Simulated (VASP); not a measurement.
All values below come from LDA (Ceperley-Alder, Perdew-Zunger), VASP's LDA PAW potentials (set 64) (plane waves; VASP).

VASP input:

### INCAR
```
LMAXMIX = 4   ! l cut-off of mixed one-centre charges
NELM = 100   ! most electronic steps
LCHARG = .FALSE.
ALGO = Normal
ISMEAR = 0   ! Gaussian
LWAVE = .FALSE.
ENCUT = 150
SIGMA = 0.136   ! width (eV)
IBRION = 2   ! conjugate gradients
PREC = Accurate
EDIFFG = -0.01   ! ionic stop
SYSTEM = As2S3
EDIFF = 1E-04   ! SCF stop (eV)
NSW = 50   ! most ionic steps
ISIF = 3   ! ions, shape and volume
LASPH = .TRUE.   ! aspherical one-centre terms
LREAL = Auto   ! projection in real space or not
```

**KPOINTS**
```
Automatic mesh
0
gamma
2 2 2
0 0 0
```

POSCAR:
```
As2S3
1.0
  5.7561770000   0.0000000000   0.0000000000
  0.0139290000   8.8673700000   0.0000000000
  2.4004610000   2.0404930000  10.0070100000
As S
8 12
direct
  0.6073000000   0.6409600000   0.3246000000
  0.3927000000   0.3590400000   0.6754000000
  0.1798400000   0.8280800000   0.1664000000
  0.8201600000   0.1719200000   0.8336000000
  0.6237800000   0.3248700000   0.1699100000
  0.3762200000   0.6751300000   0.8300900000
  0.0665200000   0.1392800000   0.3285700000
  0.9334800000   0.8607200000   0.6714300000
  0.0964400000   0.0776400000   0.1266600000
  0.9035600000   0.9223600000   0.8733400000
  0.4936500000   0.8775900000   0.2462500000
  0.5063500000   0.1224100000   0.7537500000
  0.2455700000   0.3759900000   0.2536300000
  0.7544300000   0.6240100000   0.7463700000
  0.9400900000   0.7297700000   0.3681500000
  0.0599100000   0.2702300000   0.6318500000
  0.6979100000   0.2293200000   0.3715400000
  0.3020900000   0.7706800000   0.6284600000
  0.7449600000   0.5739400000   0.1248300000
  0.2550400000   0.4260600000   0.8751700000
```

POTCAR, in this order: As S (LDA.64 set). Program: vasp_std.

Output of the run:

File OSZICAR:
```
...
DAV:   2    -0.107613503405E+03   -0.31131E-03   -0.77423E-03  1296   0.265E-01    0.144E-01
DAV:   3    -0.107613425084E+03    0.78321E-04   -0.29060E-04   936   0.542E-02
  34 F= -.10761343E+03 E0= -.10761343E+03  d E =-.202176E-02
       N       E                     dE             d eps       ncg     rms          rms(c)
DAV:   1    -0.107613289189E+03    0.21422E-03   -0.88978E-02  1072   0.899E-01    0.232E-01
DAV:   2    -0.107613380553E+03   -0.91365E-04   -0.52027E-03  1312   0.217E-01    0.140E-01
DAV:   3    -0.107613302686E+03    0.77867E-04   -0.20666E-04   856   0.470E-02
  35 F= -.10761330E+03 E0= -.10761330E+03  d E =-.189936E-02
       N       E                     dE             d eps       ncg     rms          rms(c)
DAV:   1    -0.107613763560E+03   -0.38301E-03   -0.23425E-01  1072   0.146E+00    0.484E-01
DAV:   2    -0.107614943874E+03   -0.11803E-02   -0.15958E-02  1312   0.367E-01    0.152E-01
DAV:   3    -0.107614844860E+03    0.99014E-04   -0.43112E-04  1064   0.665E-02
  36 F= -.10761484E+03 E0= -.10761484E+03  d E =-.154217E-02
       N       E                     dE             d eps       ncg     rms          rms(c)
DAV:   1    -0.107614624027E+03    0.31985E-03   -0.11851E-01  1084   0.103E+00    0.304E-01
DAV:   2    -0.107615081936E+03   -0.45791E-03   -0.74288E-03  1312   0.252E-01    0.143E-01
DAV:   3    -0.107615010186E+03    0.71750E-04   -0.22121E-04   901   0.490E-02
  37 F= -.10761501E+03 E0= -.10761501E+03  d E =-.170750E-02
       N       E                     dE             d eps       ncg     rms          rms(c)
DAV:   1    -0.107615382574E+03   -0.30064E-03   -0.21884E-01  1072   0.138E+00    0.361E-01
DAV:   2    -0.107616216276E+03   -0.83370E-03   -0.13052E-02  1304   0.330E-01    0.180E-01
DAV:   3    -0.107616131454E+03    0.84822E-04   -0.34753E-04  1032   0.573E-02
  38 F= -.10761613E+03 E0= -.10761613E+03  d E =-.112127E-02
       N       E                     dE             d eps       ncg     rms          rms(c)
DAV:   1    -0.107610989426E+03    0.52268E-02   -0.19884E+00  1072   0.416E+00    0.113E+00
DAV:   2    -0.107618645066E+03   -0.76556E-02   -0.11991E-01  1296   0.100E+00    0.534E-01
DAV:   3    -0.107617870828E+03    0.77424E-03   -0.33862E-03  1384   0.173E-01    0.379E-01
DAV:   4    -0.107617318289E+03    0.55254E-03   -0.67453E-04  1280   0.856E-02    0.220E-01
DAV:   5    -0.107617156627E+03    0.16166E-03   -0.47047E-04  1160   0.686E-02    0.634E-02
DAV:   6    -0.107617158351E+03   -0.17243E-05   -0.63305E-05   680   0.276E-02
  39 F= -.10761716E+03 E0= -.10761716E+03  d E =-.214816E-02
       N       E                     dE             d eps       ncg     rms          rms(c)
DAV:   1    -0.107617592779E+03   -0.43615E-03   -0.93529E-02  1072   0.908E-01    0.256E-01
DAV:   2    -0.107618038861E+03   -0.44608E-03   -0.60891E-03  1296   0.224E-01    0.997E-02
DAV:   3    -0.107618013068E+03    0.25794E-04   -0.12875E-04   813   0.379E-02
  40 F= -.10761801E+03 E0= -.10761801E+03  d E =-.854716E-03
       N       E                     dE             d eps       ncg     rms          rms(c)
DAV:   1    -0.107615842542E+03    0.21963E-02   -0.83291E-01  1072   0.271E+00    0.717E-01
DAV:   2    -0.107619699148E+03   -0.38566E-02   -0.52956E-02  1304   0.663E-01    0.322E-01
DAV:   3    -0.107619464330E+03    0.23482E-03   -0.13617E-03  1368   0.112E-01    0.232E-01
DAV:   4    -0.107619298610E+03    0.16572E-03   -0.17472E-04   800   0.477E-02    0.137E-01
DAV:   5    -0.107619246977E+03    0.51633E-04   -0.27637E-04   848   0.517E-02
  41 F= -.10761925E+03 E0= -.10761925E+03  d E =-.208863E-02
       N       E                     dE             d eps       ncg     rms          rms(c)
DAV:   1    -0.107619877515E+03   -0.57891E-03   -0.18335E-02  1111   0.418E-01    0.159E-01
DAV:   2    -0.107619918288E+03   -0.40772E-04   -0.12732E-03  1312   0.109E-01    0.452E-02
DAV:   3    -0.107619895932E+03    0.22355E-04   -0.42870E-05   680   0.235E-02
  42 F= -.10761990E+03 E0= -.10761990E+03  d E =-.648955E-03
       N       E                     dE             d eps       ncg     rms          rms(c)
DAV:   1    -0.107620274336E+03   -0.35605E-03   -0.15918E-01  1099   0.123E+00    0.435E-01
DAV:   2    -0.107620579737E+03   -0.30540E-03   -0.10775E-02  1320   0.319E-01    0.140E-01
DAV:   3    -0.107620386258E+03    0.19348E-03   -0.43244E-04  1042   0.673E-02    0.991E-02
DAV:   4    -0.107620291635E+03    0.94624E-04   -0.15206E-04   752   0.434E-02
  43 F= -.10762029E+03 E0= -.10762029E+03  d E =-.104466E-02
       N       E                     dE             d eps       ncg     rms          rms(c)
DAV:   1    -0.107620391955E+03   -0.56968E-05   -0.10389E-02  1087   0.313E-01    0.103E-01
DAV:   2    -0.107620415721E+03   -0.23766E-04   -0.69064E-04  1240   0.833E-02
  44 F= -.10762042E+03 E0= -.10762042E+03  d E =-.116874E-02
       N       E                     dE             d eps       ncg     rms          rms(c)
DAV:   1    -0.107620795585E+03   -0.40363E-03   -0.17921E-02  1072   0.402E-01    0.135E-01
DAV:   2    -0.107620801296E+03   -0.57111E-05   -0.11859E-03  1296   0.102E-01    0.566E-02
DAV:   3    -0.107620785231E+03    0.16065E-04   -0.35459E-05   616   0.207E-02
  45 F= -.10762079E+03 E0= -.10762079E+03  d E =-.369510E-03
       N       E                     dE             d eps       ncg     rms          rms(c)
DAV:   1    -0.107621248666E+03   -0.44737E-03   -0.15595E-01  1072   0.118E+00    0.339E-01
DAV:   2    -0.107621242664E+03    0.60013E-05   -0.98162E-03  1312   0.294E-01    0.176E-01
DAV:   3    -0.107621095758E+03    0.14691E-03   -0.33798E-04   976   0.595E-02    0.119E-01
DAV:   4    -0.107621000488E+03    0.95270E-04   -0.16000E-04   720   0.416E-02
  46 F= -.10762100E+03 E0= -.10762100E+03  d E =-.584768E-03
       N       E                     dE             d eps       ncg     rms          rms(c)
DAV:   1    -0.107621342634E+03   -0.24688E-03   -0.42570E-02  1083   0.620E-01    0.193E-01
DAV:   2    -0.107621569013E+03   -0.22638E-03   -0.28443E-03  1312   0.152E-01    0.660E-02
DAV:   3    -0.107621554632E+03    0.14381E-04   -0.52259E-05   730   0.259E-02
  47 F= -.10762155E+03 E0= -.10762155E+03  d E =-.554144E-03
       N       E                     dE             d eps       ncg     rms          rms(c)
DAV:   1    -0.107621329587E+03    0.23943E-03   -0.11807E-01  1080   0.103E+00    0.314E-01
DAV:   2    -0.107621945282E+03   -0.61569E-03   -0.76449E-03  1304   0.251E-01    0.116E-01
DAV:   3    -0.107621903768E+03    0.41514E-04   -0.15613E-04   848   0.425E-02
  48 F= -.10762190E+03 E0= -.10762190E+03  d E =-.903280E-03
       N       E                     dE             d eps       ncg     rms          rms(c)
DAV:   1    -0.107622343125E+03   -0.39784E-03   -0.14386E-02  1087   0.375E-01    0.129E-01
DAV:   2    -0.107622290835E+03    0.52290E-04   -0.88690E-04  1272   0.937E-02
  49 F= -.10762229E+03 E0= -.10762229E+03  d E =-.387066E-03
       N       E                     dE             d eps       ncg     rms          rms(c)
DAV:   1    -0.107622753350E+03   -0.41023E-03   -0.11591E-01  1081   0.106E+00    0.365E-01
DAV:   2    -0.107622151470E+03    0.60188E-03   -0.75165E-03  1320   0.270E-01    0.164E-01
DAV:   3    -0.107621849770E+03    0.30170E-03   -0.55267E-04  1245   0.717E-02    0.112E-01
DAV:   4    -0.107621707679E+03    0.14209E-03   -0.16513E-04   752   0.440E-02    0.388E-02
DAV:   5    -0.107621698656E+03    0.90233E-05   -0.80532E-05   656   0.283E-02
  50 F= -.10762170E+03 E0= -.10762170E+03  d E =0.205112E-03
```

OUTCAR:
```
------------------------ aborting loop because EDIFF is reached ----------------------------------------
  FORCE on cell =-STRESS in cart. coord.  units (eV):
  Direction    XX          YY          ZZ          XY          YZ          ZX
  --------------------------------------------------------------------------------------
  Total        0.8881612      0.4127356      0.1056104     -0.0082761     -0.0885027      0.0811778
  in kB        3.8201270      1.7752433      0.4542477     -0.0355969     -0.3806648      0.3491589
  external PRESSURE =       2.0165393 kB  Pullay stress =       0.0000000 kB
  volume of cell :      372.50
      direct lattice vectors                 reciprocal lattice vectors
     5.323837070  0.021674841 -0.063014372     0.187304653 -0.000791079 -0.045032417
     0.045844150  7.939791775  0.051203480    -0.000831740  0.126126085 -0.026887302
     2.123626345  1.889898224  8.799661752     0.001346128 -0.000739567  0.113474706
 POSITION                                       TOTAL-FORCE (eV/Angst)
 -----------------------------------------------------------------------------------
      3.91250      5.59845      2.97185        -0.028464     -0.024441      0.013729
      3.58080      4.25292      5.81600         0.028464      0.024441     -0.013729
      1.33689      6.72868      1.36225        -0.025251     -0.007412      0.025911
      6.15642      3.12269      7.42561         0.025251      0.007412     -0.025911
      3.53412      2.68711      1.33716         0.000065     -0.021294     -0.013294
      3.95919      7.16426      7.45069        -0.000065      0.021294      0.013294
      1.05488      1.67718      3.10842         0.018162     -0.024181      0.015702
      6.43842      8.17419      5.67944        -0.018162      0.024181     -0.015702
      0.65551      0.93108      0.99394        -0.004645      0.014582     -0.021406
      6.83780      8.92029      7.79391         0.004645     -0.014582      0.021406
      3.28392      7.58267      2.08482         0.000899      0.012568     -0.003768
      4.20939      2.26869      6.70303        -0.000899     -0.012568      0.003768
      1.71639      3.65246      2.24757        -0.029559      0.022558      0.004155
      5.77692      6.19891      6.54028         0.029559     -0.022558     -0.004155
      5.99206      6.40798      3.43538         0.021123      0.006789     -0.017739
      1.50125      3.44339      5.35247        -0.021123     -0.006789      0.017739
      4.29949      2.49135      3.47055        -0.030302      0.003599      0.022087
      3.19381      7.36002      5.31730         0.030302     -0.003599     -0.022087
      4.24084      4.78634      0.84773         0.003374      0.025945     -0.017259
      3.25247      5.06502      7.94012        -0.003374     -0.025945      0.017259
 -----------------------------------------------------------------------------------
    total drift:                               -0.000000      0.000000      0.000000
  FREE ENERGIE OF THE ION-ELECTRON SYSTEM (eV)
  ---------------------------------------------------
  free  energy   TOTEN  =      -107.6216986562 eV

  energy  without entropy=     -107.6216986188  energy(sigma->0) =     -107.62169864
```
(Selected blocks of OUTCAR.)

### CONTCAR
```
As2S3
   1.00000000000000
     5.3238370695374506    0.0216748414620185   -0.0630143720565373
     0.0458441504210132    7.9397917747550526    0.0512034798374129
     2.1236263450080042    1.8898982243218230    8.7996617518563482
  As              S
     8    12
Direct
     0.5945720501350930    0.6229512240453664    0.3383556762724569
     0.4054279498649074    0.3770487759546336    0.6616443237275427
     0.1837377005774843    0.8109227331868673    0.1514036990459416
     0.8162622994225158    0.1890772668131322    0.8485963009540581
     0.5996158164246028    0.3000225964087688    0.1545036858493192
     0.4003841835753973    0.6999774035912308    0.8454963141506813
     0.0562786327463160    0.1270817924693404    0.3529061258303502
     0.9437213672536837    0.8729182075306592    0.6470938741696496
     0.0772835142525633    0.0901636533386464    0.1129811327682783
     0.9227164857474368    0.9098363466613536    0.8870188672317216
     0.5152099479073183    0.8975862226972006    0.2353875683059824
     0.4847900520926814    0.1024137773027996    0.7646124316940174
     0.2173849456128561    0.3988114714220117    0.2546515890521718
     0.7826150543871441    0.6011885285779879    0.7453484109478281
     0.9625670413486260    0.7108609052403684    0.3931560273652273
     0.0374329586513741    0.2891390947596317    0.6068439726347722
     0.6470568430179013    0.2173343077545932    0.3977648904092247
     0.3529431569820987    0.7826656922454068    0.6022351095907750
     0.7523672885468716    0.5773622778477732    0.0983650494732974
     0.2476327114531286    0.4226377221522269    0.9016349505267028
```

### stdout
```
...
DAV:   4    -0.107621000488E+03    0.95270E-04   -0.16000E-04   720   0.416E-02
  46 F= -.10762100E+03 E0= -.10762100E+03  d E =-.584768E-03
 curvature:  -1.92 expect dE=-0.320E-02 dE for cont linesearch -0.251E-04
 trial: gam= 0.79479 g(F)=  0.119E-02 g(S)=  0.476E-03 ort =-0.251E-03 (trialstep = 0.494E+00)
 search vector abs. value=  0.431E-02
 bond charge predicted
       N       E                     dE             d eps       ncg     rms          rms(c)
DAV:   1    -0.107621342634E+03   -0.24688E-03   -0.42570E-02  1083   0.620E-01    0.193E-01
DAV:   2    -0.107621569013E+03   -0.22638E-03   -0.28443E-03  1312   0.152E-01    0.660E-02
DAV:   3    -0.107621554632E+03    0.14381E-04   -0.52259E-05   730   0.259E-02
  47 F= -.10762155E+03 E0= -.10762155E+03  d E =-.554144E-03
 trial-energy change:   -0.000554  1 .order   -0.000589   -0.000725   -0.000453
 step:   1.3164(harm=  1.3164)  dis= 0.00483  next Energy=  -107.621965 (dE=-0.965E-03)
 bond charge predicted
       N       E                     dE             d eps       ncg     rms          rms(c)
DAV:   1    -0.107621329587E+03    0.23943E-03   -0.11807E-01  1080   0.103E+00    0.314E-01
DAV:   2    -0.107621945282E+03   -0.61569E-03   -0.76449E-03  1304   0.251E-01    0.116E-01
DAV:   3    -0.107621903768E+03    0.41514E-04   -0.15613E-04   848   0.425E-02
  48 F= -.10762190E+03 E0= -.10762190E+03  d E =-.903280E-03
 curvature:  -1.94 expect dE=-0.148E-02 dE for cont linesearch -0.364E-06
 trial: gam= 0.20235 g(F)=  0.416E-03 g(S)=  0.346E-03 ort = 0.285E-04 (trialstep = 0.659E+00)
 search vector abs. value=  0.950E-03
 bond charge predicted
       N       E                     dE             d eps       ncg     rms          rms(c)
DAV:   1    -0.107622343125E+03   -0.39784E-03   -0.14386E-02  1087   0.375E-01    0.129E-01
DAV:   2    -0.107622290835E+03    0.52290E-04   -0.88690E-04  1272   0.937E-02
  49 F= -.10762229E+03 E0= -.10762229E+03  d E =-.387066E-03
 trial-energy change:   -0.000387  1 .order   -0.000440   -0.000506   -0.000374
 step:   2.5191(harm=  2.5191)  dis= 0.00449  next Energy=  -107.622871 (dE=-0.967E-03)
 bond charge predicted
       N       E                     dE             d eps       ncg     rms          rms(c)
DAV:   1    -0.107622753350E+03   -0.41023E-03   -0.11591E-01  1081   0.106E+00    0.365E-01
DAV:   2    -0.107622151470E+03    0.60188E-03   -0.75165E-03  1320   0.270E-01    0.164E-01
DAV:   3    -0.107621849770E+03    0.30170E-03   -0.55267E-04  1245   0.717E-02    0.112E-01
DAV:   4    -0.107621707679E+03    0.14209E-03   -0.16513E-04   752   0.440E-02    0.388E-02
DAV:   5    -0.107621698656E+03    0.90233E-05   -0.80532E-05   656   0.283E-02
  50 F= -.10762170E+03 E0= -.10762170E+03  d E =0.205112E-03
 curvature:  -1.56 expect dE=-0.529E-02 dE for cont linesearch -0.137E-02
 ZBRENT: interpolating
 opt :   1.3711  next Energy=  -107.622493 (dE=-0.589E-03)
```

The run did not converge; its last values are not results.

The run did not end as a converged relaxation. At this cut-off the stress carries a Pulay error, which pulls relaxed volumes low.  Energy and stress use the plane-wave basis of the starting cell.

The structure comes from a computed database's As2S3 entry; how it stands against other phases isn't given here. This run relaxes it. Symmetry was kept, so distortions that lower it aren't found. The k-mesh is coarse (spacing up to 0.61 per Å, 2π included), so the numbers may not be converged in it. The run is one of a series of settings (EDIFF = 1E-04, EDIFFG = -0.01, ENCUT = 150, GGA removed, IBRION = 2, ISIF = 3, NSW = 50, SIGMA = 0.136, KPOINTS 2×2×2 Γ-centred mesh, POTCAR As S (LDA.64 set) against the base run), some of them coarse on purpose.
